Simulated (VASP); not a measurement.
Level of theory: PBEsol GGA, VASP's PBE PAW potentials (set 64) (plane waves; VASP).

A VASP calculation is set up with these files.

INCAR:
```
ALGO = Normal
EDIFF = 1E-6
EDIFFG = -0.02
ENCUT = 500
GGA = PS
IBRION = 2
ISIF = 3
ISMEAR = 0
LASPH = .TRUE.
LCHARG = .FALSE.
LMAXMIX = 4
LREAL = .FALSE.
LWAVE = .FALSE.
NELM = 100
NSW = 40
PREC = Accurate
PSTRESS = 50
SIGMA = 0.05
SYSTEM = SrTe
```

POSCAR:
```
SrTe
1.0
  0.0000000000   3.3086566580   3.3086566580
  3.3086566580   0.0000000000   3.3086566580
  3.3086566580   3.3086566580   0.0000000000
Sr Te
1 1
Cartesian
  0.0000000000   0.0000000000   0.0000000000
  3.3086566580   3.3086566580   3.3086566580
```

KPOINTS:
```
Automatic mesh
0
Gamma
7 7 7
0 0 0
```

POTCAR, in this order: Sr_sv Te (PBE.64 set). Program: vasp_std.

Energy and stress use the plane-wave basis of the starting cell.

Problem. What does the run give for the energy per atom (σ→0), volume per atom?

Solution. 
energy per atom (σ→0): -4.363 eV/atom
volume per atom: 32.39 Å^3/atom

OSZICAR:
```
...
DAV:   2    -0.879886868843E+01    0.15351E+00   -0.53519E-01   664   0.575E+00    0.248E+00
DAV:   3    -0.873510151610E+01    0.63767E-01   -0.88293E-02   844   0.199E+00    0.228E+00
DAV:   4    -0.872561951664E+01    0.94820E-02   -0.34313E-02   800   0.111E+00    0.118E+00
DAV:   5    -0.872651831954E+01   -0.89880E-03   -0.17634E-02   812   0.769E-01    0.118E-01
DAV:   6    -0.872658514467E+01   -0.66825E-04   -0.26247E-04   548   0.146E-01    0.517E-02
DAV:   7    -0.872658393676E+01    0.12079E-05   -0.11386E-05   732   0.308E-02    0.173E-02
DAV:   8    -0.872658440150E+01   -0.46474E-06   -0.69274E-07   404   0.521E-03
   3 F= -.67046773E+01 E0= -.67046773E+01  d E =-.131579E+00
```

The structure was generated: SrTe was put into the rock salt type (Fm-3m), which need not be its known phase. This run relaxes it under an external pressure of 5 GPa. F and E0 in the last OSZICAR line therefore include the pV term (they are the enthalpy of the cell), while the energy per atom given above leaves it out. Symmetry was kept, so distortions that lower it aren't found.
